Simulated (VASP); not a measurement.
Input of a VASP 6.6.1 run:

INCAR

```
SYSTEM = KLaPt2
PREC = Accurate ; ENCUT = 520
EDIFF = 1E-6 ; ISMEAR = -1
SIGMA = 0.05 ; LREAL = .False.
LASPH = .True. ; NELM = 60
ALGO = Normal ; ISIF = 2
LWAVE = .False. ; LCHARG = .False.
GGA = PE ; NBANDS = 28
```

The input KPOINTS:

```
regular mesh
0
Gamma
  4 4 2
  0 0 0
```

The input POSCAR:

```
KLaPt2
1.0
    3.8940244000     -0.0000002900     -0.0000001000
   -1.9470119500      3.3723242000      0.0000000500
   -1.9470119500      1.1241081600      6.5637090500
K La Pt
1 1 2
Direct
    0.0031963112      0.0039210170      0.0001788623
    0.5018923112      0.5061371528      0.4999639685
    0.2422203275      0.7518709936      0.7234609198
    0.7557918758      0.2429733348      0.2765288726
```

Potentials or basis: VASP PAW PBE potentials, release 64 (K_sv, La, Pt).

Run with:

```bash
$ cat potpaw_PBE.64/K_sv/POTCAR potpaw_PBE.64/La/POTCAR potpaw_PBE.64/Pt/POTCAR > POTCAR
$ mpirun -np 1 vasp_std > vasp.out
```

(1) What does it give for the pressure?

(2) What does it give for the largest force?

Results:

(1) 27.2 GPa.

(2) 1.424 eV/Å.

Caveat: the k mesh is coarse (spacing up to 0.48 Å⁻¹), so the values aren't converged; so large a pressure means that the cell lies far from this level's equilibrium, or that cutoff or potentials fall short; forces of over 1 eV/Å show positions far from the minimum, so gaps and moduli don't describe the material at rest.

Time and hardware: the PBE single point behind this (4 atoms in its input) took 91 s on one MPI rank of Intel Xeon Platinum 8488C (Sapphire Rapids). The host was shared, so the time is rough.
